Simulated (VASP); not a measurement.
# BiRu: structure and properties in VASP, part 3 of 4

Aim: relax BiRu, then compute properties on the relaxed cell. The cell is invented: it takes the structure of COD entry 1538201, LuPd (space group 221 there), with all of its atoms replaced by other elements, volume scaled by an estimate. It may not be a known or stable phase.

VASP 6.6.1; PBE with D3; plane waves and PAW (Bi_d, Ru_pv); invented cell.

Still holding for the runs below: This run has no spin polarisation. Its electron count is odd, so without a moment it is a metal by construction.

So far. Step 3 (Full relaxation (PBE + D3)): It ends with forces that vanish by symmetry and a pressure of -0.01 GPa. Step 4 (Density, ELF and potential (PBE + D3)): In this run the pressure is -0.01 GPa, small enough to go on. The relaxed cell has a = 3.360 Å (conventional setting).

**5. Bands along the symmetry lines (PBE + D3)**

Levels along the symmetry lines show where the bands peak and cross; KPOINTS_OPT computes them in the converged potential.

Contents of INCAR:

```
SYSTEM = BiRu
PREC = Accurate
ENCUT = 400
EDIFF = 1E-06
NELM = 100
ISMEAR = 0
SIGMA = 0.05
LREAL = .FALSE.
ALGO = Normal
GGA = PE
IVDW = 11
NBANDS = 26
LORBIT = 11
LWAVE = .FALSE.
LCHARG = .FALSE.
```

Contents of POSCAR:

```
BiRu
1.0
    3.3595797167      0.0000000000      0.0000000000
    0.0000000000      3.3595797167      0.0000000000
    0.0000000000      0.0000000000      3.3595797167
Bi Ru
1 1
Direct
    0.0000000000      0.0000000000      0.0000000000
    0.5000000000      0.5000000000      0.5000000000
```

Contents of KPOINTS:

```
Automatic mesh
0
Gamma
8 8 8
0 0 0
```

Contents of KPOINTS_OPT:

```
Line mode
16
Line-mode
Reciprocal
  0.00000000   0.00000000   0.00000000 GAMMA
  0.00000000   0.50000000   0.00000000 X

  0.00000000   0.50000000   0.00000000 X
  0.50000000   0.50000000   0.00000000 M

  0.50000000   0.50000000   0.00000000 M
  0.00000000   0.00000000   0.00000000 GAMMA

  0.00000000   0.00000000   0.00000000 GAMMA
  0.50000000   0.50000000   0.50000000 R

  0.50000000   0.50000000   0.50000000 R
  0.00000000   0.50000000   0.00000000 X

  0.50000000   0.50000000   0.00000000 M
  0.50000000   0.50000000   0.50000000 R
```

Potentials, in the order of the species: Bi_d and Ru_pv (PBE family, release 64).

Run with:

```bash
mpirun -np 1 vasp_std
```

The program printed:

```text
[... set-up lines as in an earlier step ...]
 entering main loop
       N       E                     dE             d eps       ncg     rms          rms(c)
DAV:   1     0.264404026712E+03    0.26440E+03   -0.13053E+04  1910   0.117E+03
DAV:   2     0.283176077627E+01   -0.26157E+03   -0.25004E+03  1848   0.362E+02
DAV:   3    -0.118848033807E+02   -0.14717E+02   -0.14526E+02  2274   0.907E+01
DAV:   4    -0.122108007633E+02   -0.32600E+00   -0.32527E+00  2330   0.133E+01
DAV:   5    -0.122213241354E+02   -0.10523E-01   -0.10520E-01  2380   0.244E+00    0.664E+00
DAV:   6    -0.120900341209E+02    0.13129E+00   -0.76917E-01  2200   0.598E+00    0.266E+00
DAV:   7    -0.120433505957E+02    0.46684E-01   -0.24194E-01  2380   0.324E+00    0.219E+00
DAV:   8    -0.120289498554E+02    0.14401E-01   -0.53047E-02  2240   0.187E+00    0.260E-01
DAV:   9    -0.120282974921E+02    0.65236E-03   -0.26534E-03  2284   0.552E-01    0.344E-02
DAV:  10    -0.120282947825E+02    0.27096E-05   -0.65424E-05  2382   0.564E-02    0.205E-02
DAV:  11    -0.120282973429E+02   -0.25603E-05   -0.66024E-06  2454   0.240E-02    0.324E-03
DAV:  12    -0.120282972955E+02    0.47310E-07   -0.54486E-07  1256   0.684E-03
   1 F= -.12909627E+02 E0= -.12906608E+02  d E =-.603835E-02
 Start KPOINTS_OPT (optional k-point list driver)
k-point batch [1-35\96]
       N       E                     dE             ncg
DAV:   1     0.267497880324E+04   -0.19148E+05     1908
DAV:   2    -0.658628934054E+04   -0.92613E+04     1874
DAV:   3    -0.712914478882E+04   -0.54286E+03     2218
DAV:   4    -0.714166392829E+04   -0.12519E+02     2320
DAV:   5    -0.714209332626E+04   -0.42940E+00     2302
DAV:   6    -0.714210774257E+04   -0.14416E-01     2394
DAV:   7    -0.714210789988E+04   -0.15731E-03     2458
DAV:   8    -0.714210790254E+04   -0.26576E-05     1694
DAV:   9    -0.714210790283E+04   -0.28926E-06     1674
[...]
k-point batch [71-96\96]
       N       E                     dE             ncg
DAV:   1     0.119502210981E+05   -0.24105E+05     1378
DAV:   2     0.515237281029E+04   -0.67978E+04     1410
DAV:   3     0.477796095471E+04   -0.37441E+03     1678
DAV:   4     0.476973301938E+04   -0.82279E+01     1692
DAV:   5     0.476945054071E+04   -0.28248E+00     1792
DAV:   6     0.476944132951E+04   -0.92112E-02     1790
DAV:   7     0.476944121274E+04   -0.11677E-03     1902
DAV:   8     0.476944121184E+04   -0.90031E-06     1280
```

Wall time 67 s (1 MPI rank of AMD EPYC 7R43, shared host); peak memory 0.14 GiB.

Parts of OUTCAR (step 5):

```text
   k-points           NKPTS =     35   k-points in BZ     NKDIM =     35   number of bands    NBANDS=     26

   NELECT =      29.0000    total number of electrons

 E-fermi :  11.6601

 k-point     2 :       0.1250    0.0000    0.0000
  band No.  band energies     occupation
    ...
     11       8.6222      2.00000
     12      10.3409      2.00000
     13      10.3409      2.00000
     14      10.8280      2.00000
     15      11.6281      1.63429
     16      13.5779      0.00000
     17      13.5779      0.00000
     18      17.1274      0.00000
     19      20.7661      0.00000
     20      21.8798      0.00000
    ...

 Edisp (eV)   -0.88133

  Total      -0.00280    -0.00280    -0.00280    -0.00000     0.00000     0.00000
  in kB      -0.11838    -0.11838    -0.11838    -0.00000     0.00000     0.00000
  external pressure =       -0.12 kB  Pullay stress =        0.00 kB

  FREE ENERGIE OF THE ION-ELECTRON SYSTEM (eV)
  ---------------------------------------------------
  free  energy   TOTEN  =       -12.9096273020 eV

  energy  without entropy=      -12.9035889503  energy(sigma->0) =      -12.90660813

[... 10 parts as in an earlier step ...]

[... 7 further parts left out ...]
```

Spin-orbit coupling is off here; with elements this heavy it splits and shifts levels by tenths of an eV or more.

This step gave:

* bands: 26
* pressure: -0.01184 GPa

The electronic bands at the labelled points (eV, zero at the Fermi level; # counts the bands kept):

| point | #3 | #4 | #5 | #6 | #7 | #8 | #9 | #10 |
| --- | --- | --- | --- | --- | --- | --- | --- | --- |
| Γ | -3.06 | -0.82 | -0.82 | -0.82 | 1.16 | 1.16 | 1.16 | 4.31 |
| 0.47 of the way | -2.99 | -1.94 | -1.94 | -0.85 | -0.62 | 3.18 | 3.18 | 6.30 |
| X | -2.89 | -2.68 | -2.68 | -0.89 | 0.15 | 6.23 | 6.23 | 6.79 |
| 0.53 of the way | -3.45 | -2.50 | -2.09 | -1.25 | 0.08 | 1.37 | 4.28 | 5.39 |
| M | -4.46 | -2.88 | -1.51 | -1.51 | -0.02 | 0.04 | 2.65 | 4.58 |
| 0.53 of the way | -3.64 | -2.37 | -1.97 | -1.16 | 0.34 | 0.53 | 4.13 | 7.33 |
| Γ | -3.06 | -0.82 | -0.82 | -0.82 | 1.16 | 1.16 | 1.16 | 4.31 |
| 0.53 of the way | -4.07 | -3.02 | -1.71 | -1.71 | -0.30 | 1.96 | 1.96 | 6.36 |
| R | -5.53 | -5.53 | 0.04 | 0.04 | 2.79 | 2.79 | 2.79 | 3.62 |
| 0.47 of the way | -4.32 | -1.75 | -1.48 | -1.18 | -0.80 | 0.37 | 3.87 | 4.84 |
| X | -2.89 | -2.68 | -2.68 | -0.89 | 0.15 | 6.23 | 6.23 | 6.79 |
| jump to M | -4.46 | -2.88 | -1.51 | -1.51 | -0.02 | 0.04 | 2.65 | 4.58 |
| 0.47 of the way | -5.04 | -2.31 | -1.89 | -0.17 | -0.17 | 0.01 | 2.64 | 3.93 |
| R | -5.53 | -5.53 | 0.04 | 0.04 | 2.79 | 2.79 | 2.79 | 3.62 |

Of the projections kept (Bi, Ru), the largest for each band there; the rest of the weight can lie on other orbitals:

| point | #3 | #4 | #5 | #6 | #7 | #8 | #9 | #10 |
| --- | --- | --- | --- | --- | --- | --- | --- | --- |
| Γ | Ru 0.96 | Ru 0.98 | Ru 0.98 | Ru 0.98 | Bi 0.86 | Bi 0.86 | Bi 0.86 | Ru 0.53 |
| X | Ru 1.00 | Ru 0.84 | Ru 0.84 | Ru 1.00 | Ru 0.96 | Bi 0.68 | Bi 0.68 | Bi 0.57 |
| M | Bi 0.83 | Ru 0.94 | Ru 0.96 | Ru 0.96 | Ru 1.00 | Ru 0.84 | Ru 0.89 | Bi 1.00 |
| Γ | Ru 0.96 | Ru 0.98 | Ru 0.98 | Ru 0.98 | Bi 0.86 | Bi 0.86 | Bi 0.86 | Ru 0.53 |
| R | Ru 0.58 | Ru 0.58 | Ru 1.00 | Ru 1.00 | Ru 0.61 | Ru 0.61 | Ru 0.61 | Ru 0.70 |
| X | Ru 1.00 | Ru 0.84 | Ru 0.84 | Ru 1.00 | Ru 0.96 | Bi 0.68 | Bi 0.68 | Bi 0.57 |

There is no gap at this level.

**6. Density of states (PBE + D3)**

A density of states needs more k-points than a total energy; ISMEAR = -5 takes tetrahedra, and LORBIT projects the states on the PAW spheres. The mesh is finer than in the run before.

INCAR, as its differences from that of step 5:

```diff
@@ -5,3 +5,3 @@
 NELM = 100
-ISMEAR = 0
+ISMEAR = -5
 SIGMA = 0.05
@@ -15 +15,2 @@
 LCHARG = .FALSE.
+NEDOS = 2001
```

POSCAR is that of step 5.

Contents of KPOINTS:

```
Automatic mesh
0
Gamma
12 12 12
0 0 0
```

Run with:

```bash
mpirun -np 1 vasp_std
```

The program printed:

```text
[... set-up lines as in an earlier step ...]
 entering main loop
       N       E                     dE             d eps       ncg     rms          rms(c)
DAV:   1     0.269673481783E+03    0.26967E+03   -0.13199E+04  4568   0.117E+03
DAV:   2     0.262402508476E+01   -0.26705E+03   -0.25569E+03  4498   0.362E+02
DAV:   3    -0.118778422212E+02   -0.14502E+02   -0.14335E+02  5342   0.896E+01
DAV:   4    -0.122023699952E+02   -0.32453E+00   -0.32387E+00  5620   0.133E+01
DAV:   5    -0.122133379573E+02   -0.10968E-01   -0.10962E-01  5656   0.243E+00    0.661E+00
DAV:   6    -0.120842655198E+02    0.12907E+00   -0.70364E-01  5274   0.581E+00    0.268E+00
DAV:   7    -0.120410619603E+02    0.43204E-01   -0.25545E-01  5716   0.316E+00    0.220E+00
DAV:   8    -0.120266299098E+02    0.14432E-01   -0.51584E-02  5476   0.183E+00    0.261E-01
DAV:   9    -0.120260337162E+02    0.59619E-03   -0.25297E-03  5554   0.569E-01    0.343E-02
DAV:  10    -0.120260352115E+02   -0.14953E-05   -0.42498E-05  6334   0.581E-02    0.198E-02
DAV:  11    -0.120260359986E+02   -0.78715E-06   -0.66690E-06  6006   0.238E-02
   1 F= -.12907366E+02 E0= -.12907366E+02  d E =0.000000E+00
 -----------------------------------------------------------------------------
|                                                                             |
|           W    W    AA    RRRRR   N    N  II  N    N   GGGG   !!!           |
|           W    W   A  A   R    R  NN   N  II  NN   N  G    G  !!!           |
|           W    W  A    A  R    R  N N  N  II  N N  N  G       !!!           |
|           W WW W  AAAAAA  RRRRR   N  N N  II  N  N N  G  GGG   !            |
|           WW  WW  A    A  R   R   N   NN  II  N   NN  G    G                |
|           W    W  A    A  R    R  N    N  II  N    N   GGGG   !!!           |
|                                                                             |
|     Tetrahedron method does not include variations of the Fermi             |
|     occupations, so forces and stress will be inaccurate. We suggest        |
|     using a different smearing scheme ISMEAR = 1 or 2 for metals in         |
|     relaxations.                                                            |
|                                                                             |
 -----------------------------------------------------------------------------
```

Run time: 59 s. Hardware: 1 MPI rank; peak memory 0.15 GiB.

OUTCAR, selected parts (step 6):

```text
   k-points           NKPTS =     84   k-points in BZ     NKDIM =     84   number of bands    NBANDS=     26

   NELECT =      29.0000    total number of electrons

 E-fermi :  11.7025

 k-point     1 :       0.0000    0.0000    0.0000
  band No.  band energies     occupation
    ...
     10       8.6162      2.00000
     11       8.6162      2.00000
     12      10.8599      2.00000
     13      10.8599      2.00000
     14      10.8599      2.00000
     15      12.8157      0.00000
     16      12.8157      0.00000
     17      12.8157      0.00000
     18      15.9731      0.00000
     19      21.1046      0.00000
    ...

 Edisp (eV)   -0.88133

  Total      -0.03915    -0.03915    -0.03915     0.00000    -0.00000     0.00000
  in kB      -1.65408    -1.65408    -1.65408     0.00000    -0.00000     0.00000
  external pressure =       -1.65 kB  Pullay stress =        0.00 kB

  FREE ENERGIE OF THE ION-ELECTRON SYSTEM (eV)
  ---------------------------------------------------
  free  energy   TOTEN  =       -12.9073660050 eV

  energy  without entropy=      -12.9073660050  energy(sigma->0) =      -12.90736601

[... 7 parts as in an earlier step ...]

[... 10 further parts left out ...]
```

The DOS at the Fermi level is high for the number of transition-metal atoms. It is one value on this mesh and may be a narrow spike; if it stands, a magnetic instability is possible, which a run without spin can't show. With tetrahedra the forces and stress of a metal are not exact derivatives of the energy.

Numbers from this step:

| Property | Result |
| --- | --- |
| SCF cycles | 11 |
| irreducible k-points | 84 |
| Fermi energy | 11.70 eV |
| pressure | -0.1654 GPa |
| DOS at the Fermi level | 4.281 states/eV/cell |

The density of states has structure finer than the step of the table below, so its rows give means over 0.5 eV, whole bins alone (the curve runs from -12.0 to 8.00 eV). Peaks (eV: height): total -3.10: 2.36, -2.37: 6.60, -1.38: 5.95, 0.06: 7.39; Ru d -3.10: 1.49, -2.40: 4.31, -1.38: 4.77, 0.06: 5.78; Bi p -5.18: 0.63, -2.37: 0.459, 3.61: 0.408, 4.59: 0.533; Bi s 0.06: 0.213.

States under -12.0 eV and over 8.0 eV are left out. Table of density of states by energy, zero at the Fermi level; means over each step; values in states/eV/cell:

| energy (eV) | total | Ru d | Bi p | Bi s |
| --- | --- | --- | --- | --- |
| -11.5 | 0.878 | 0.0326 | 0.0110 | 0.593 |
| -11.0 | 0.656 | 0.0373 | 0.00893 | 0.452 |
| -10.5 | 0.277 | 0.0164 | 0.00566 | 0.194 |
| -10.0 | 0.136 | 0.00773 | 0.00311 | 0.0984 |
| -9.5 | 0.0618 | 0.00291 | 0.00133 | 0.0470 |
| -9.0 | 0.0142 | 4.3e-4 | 2.0e-4 | 0.0114 |
| -8.5 | 0 | 0 | 0 | 0 |
| -8.0 | 0 | 0 | 0 | 0 |
| -7.5 | 0 | 0 | 0 | 0 |
| -7.0 | 0.105 | 0.00810 | 0.0299 | 9.4e-4 |
| -6.5 | 0.289 | 0.0246 | 0.0824 | 0.00383 |
| -6.0 | 0.469 | 0.0473 | 0.135 | 0.00739 |
| -5.5 | 1.10 | 0.204 | 0.318 | 0.0126 |
| -5.0 | 1.66 | 0.375 | 0.478 | 0.0194 |
| -4.5 | 1.13 | 0.302 | 0.313 | 0.0156 |
| -4.0 | 1.15 | 0.374 | 0.289 | 0.0134 |
| -3.5 | 1.30 | 0.587 | 0.235 | 0.0139 |
| -3.0 | 1.17 | 0.696 | 0.114 | 0.0172 |
| -2.5 | 3.60 | 2.29 | 0.278 | 0.0463 |
| -2.0 | 2.53 | 1.69 | 0.228 | 0.0224 |
| -1.5 | 3.11 | 2.37 | 0.0938 | 0.0185 |
| -1.0 | 2.25 | 1.81 | 0.0360 | 0.0135 |
| -0.5 | 1.13 | 0.760 | 0.0657 | 0.0587 |
| 0.0 | 3.03 | 2.25 | 0.185 | 0.120 |
| 0.5 | 1.34 | 0.828 | 0.138 | 0.0784 |
| 1.0 | 1.07 | 0.549 | 0.181 | 0.0507 |
| 1.5 | 0.787 | 0.312 | 0.182 | 0.0373 |
| 2.0 | 0.432 | 0.137 | 0.117 | 0.0251 |
| 2.5 | 0.496 | 0.159 | 0.136 | 0.0174 |
| 3.0 | 1.06 | 0.331 | 0.202 | 0.0126 |
| 3.5 | 1.12 | 0.363 | 0.279 | 0.00967 |
| 4.0 | 1.23 | 0.369 | 0.379 | 0.00723 |
| 4.5 | 1.36 | 0.295 | 0.476 | 0.00466 |
| 5.0 | 1.00 | 0.178 | 0.321 | 0.00454 |
| 5.5 | 0.667 | 0.103 | 0.159 | 0.00607 |
| 6.0 | 0.568 | 0.0682 | 0.0932 | 0.00833 |
| 6.5 | 0.607 | 0.0640 | 0.0765 | 0.0135 |
| 7.0 | 0.790 | 0.0746 | 0.0957 | 0.0268 |
| 7.5 | 0.896 | 0.0841 | 0.115 | 0.0262 |

The finer mesh and the other smearing move the Fermi level by +0.04 eV from the 8×8×8 run, a small shift, which tests the Fermi level alone. Of the states within 0.3 eV of the Fermi level, the largest shares in the PAW spheres are Ru d 74 % and Bi p 6 %. The rest lies in smaller channels or between the spheres.

**7. Bands along the symmetry lines (PBE + D3), changed input**

Levels along the symmetry lines show where the bands peak and cross; KPOINTS_OPT computes them in the converged potential. Some settings are moved from the usual, to see what they do.

Contents of INCAR:

```
SYSTEM = BiRu
PREC = Low
ENCUT = 400
EDIFF = 1E-06
NELM = 100
ISMEAR = 0
SIGMA = 0.05
LREAL = .FALSE.
ALGO = Normal
GGA = PE
IVDW = 11
NBANDS = 26
LORBIT = 11
LWAVE = .FALSE.
LCHARG = .FALSE.
ISYM = 1
```

POSCAR is that of step 6.

Contents of KPOINTS:

```
Automatic mesh
0
Monkhorst-Pack
8 8 8
0 0 0
```

KPOINTS_OPT is that of step 5.

Run with:

```bash
mpirun -np 1 vasp_std
```

The program printed:

```text
[... set-up lines as in an earlier step ...]
 entering main loop
       N       E                     dE             d eps       ncg     rms          rms(c)
DAV:   1     0.275439646777E+03    0.27544E+03   -0.13209E+04  1076   0.119E+03
DAV:   2     0.408695018707E+01   -0.27135E+03   -0.25965E+03  1050   0.369E+02
DAV:   3    -0.118279084648E+02   -0.15915E+02   -0.15660E+02  1292   0.934E+01
DAV:   4    -0.122050538861E+02   -0.37715E+00   -0.37625E+00  1356   0.141E+01
DAV:   5    -0.122174911100E+02   -0.12437E-01   -0.12433E-01  1296   0.257E+00    0.664E+00
DAV:   6    -0.120871265670E+02    0.13036E+00   -0.80427E-01  1204   0.605E+00    0.265E+00
DAV:   7    -0.120385653760E+02    0.48561E-01   -0.26439E-01  1360   0.327E+00    0.219E+00
DAV:   8    -0.120255042341E+02    0.13061E-01   -0.47881E-02  1296   0.176E+00    0.280E-01
DAV:   9    -0.120248786972E+02    0.62554E-03   -0.24743E-03  1338   0.553E-01    0.293E-02
DAV:  10    -0.120248840729E+02   -0.53758E-05   -0.35168E-05  1256   0.436E-02    0.189E-02
DAV:  11    -0.120248855366E+02   -0.14637E-05   -0.71259E-06  1428   0.247E-02    0.264E-03
DAV:  12    -0.120248857592E+02   -0.22254E-06   -0.51578E-07   742   0.859E-03
   1 F= -.12906216E+02 E0= -.12903502E+02  d E =-.542786E-02
 Start KPOINTS_OPT (optional k-point list driver)
k-point batch [1-20\96]
       N       E                     dE             ncg
DAV:   1     0.143402010643E+04   -0.71409E+04     1136
DAV:   2    -0.377462333971E+04   -0.52086E+04     1056
DAV:   3    -0.406505077475E+04   -0.29043E+03     1290
DAV:   4    -0.407159900476E+04   -0.65482E+01     1272
DAV:   5    -0.407180594268E+04   -0.20694E+00     1384
DAV:   6    -0.407181257591E+04   -0.66332E-02     1360
DAV:   7    -0.407181265870E+04   -0.82790E-04     1394
DAV:   8    -0.407181265939E+04   -0.68767E-06      966
[...]
k-point batch [81-96\96]
       N       E                     dE             ncg
DAV:   1     0.409942339934E+04   -0.15995E+05      880
DAV:   2     0.172625793987E+02   -0.40822E+04      848
DAV:   3    -0.197599773155E+03   -0.21486E+03     1030
DAV:   4    -0.202250848357E+03   -0.46511E+01     1054
DAV:   5    -0.202424053907E+03   -0.17321E+00     1150
DAV:   6    -0.202428592657E+03   -0.45387E-02     1110
DAV:   7    -0.202428659876E+03   -0.67219E-04     1204
DAV:   8    -0.202428660303E+03   -0.42646E-06      784
```

Elapsed: 32 s, on 1 MPI rank; peak memory 0.11 GiB.

(Part 3 of 4 ends here.)

[Lines on the potential files, build, host, timing and source positions are cut from VASP's logs without a mark.]

[Logs are printed without paths, hosts, clocks, repeated set-up lines and the standing remarks that a program may print on its own settings, such as how far it seeks lower states.]

[Hosts, paths, dates, database ids (printed as entryN), source tags and the programs' standing remarks are cut or masked in the printed files.]

[A measured line is paired with the nearest computed mode of its activity, which favours agreement.]

[In band tables of VASP the shares of atoms and orbitals are scaled to a sum of 1 inside the atoms' spheres.]
